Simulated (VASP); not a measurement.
VASP runs on AgI (space group F-43m) share one base input (PBE GGA, plane waves, VASP's PBE PAW potentials (set 64)) and change the settings named in each case.

**POSCAR**
```
AgI
1
    0.0000000000     3.2262990000     3.2262990000
    3.2262990000     0.0000000000     3.2262990000
    3.2262990000     3.2262990000     0.0000000000
Ag I
1 1
Direct
  0.0000000000   0.0000000000   0.0000000000
  0.7500000000   0.7500000000   0.7500000000
```

**KPOINTS**
```
Automatic mesh
0
Gamma
9 9 9
0 0 0
```

**INCAR**
```
# general
SYSTEM  = AgI
PREC    = Accurate
ENCUT   = 300   # plane-wave cut-off (eV)
LREAL   = .False.   # projection in real space or not
LASPH   = .True.

# electronic loop
EDIFF   = 1E-6   # SCF stop (eV)
NELM    = 100   # most electronic steps
ALGO    = Normal   # blocked Davidson
LMAXMIX = 4

# smearing
ISMEAR  = -1   # Fermi-Dirac
SIGMA   = 0.01

# functional
GGA     = PE   # PBE

# ions
ISIF    = 2   # forces and stress, cell fixed

# output
LWAVE   = .False.
LCHARG  = .False.
```

POTCAR, in this order: Ag I (PBE.64 set). Program: vasp_std.

```csv
change,E(σ→0) (eV/atom),pressure (GPa),gap on the mesh (eV)
base run,-2.3785,2.46,1.33
GGA = PS,(withheld),(withheld),(withheld)
"GGA_COMPAT = .FALSE., LNONCOLLINEAR = .TRUE., LSORBIT = .TRUE., MAGMOM = 0.0 0.0 0.0 0.0 0.0 0.0, program vasp_ncl",(withheld),(withheld),(withheld)
KPOINTS 4×4×4 Γ-centred mesh,-2.3683,2.60,1.33
```

Question: Fill in the missing entries.

Answer: 
- GGA_COMPAT = .FALSE., LNONCOLLINEAR = .TRUE., LSORBIT = .TRUE., MAGMOM = 0.0 0.0 0.0 0.0 0.0 0.0, program vasp_ncl, E(σ→0) (eV/atom): -2.4549
- GGA_COMPAT = .FALSE., LNONCOLLINEAR = .TRUE., LSORBIT = .TRUE., MAGMOM = 0.0 0.0 0.0 0.0 0.0 0.0, program vasp_ncl, pressure (GPa): 2.48
- GGA_COMPAT = .FALSE., LNONCOLLINEAR = .TRUE., LSORBIT = .TRUE., MAGMOM = 0.0 0.0 0.0 0.0 0.0 0.0, program vasp_ncl, gap on the mesh (eV): 1.11
- GGA = PS, E(σ→0) (eV/atom): -2.7309
- GGA = PS, pressure (GPa): -0.15
- GGA = PS, gap on the mesh (eV): 1.19

Energies of different potentials or functionals have different zeros. At this cut-off the stress carries a Pulay error, which pulls relaxed volumes low.

The structure comes from a computed database's AgI entry; how it stands against other phases isn't given here. The cell was not relaxed at this level, and it may have been scaled.
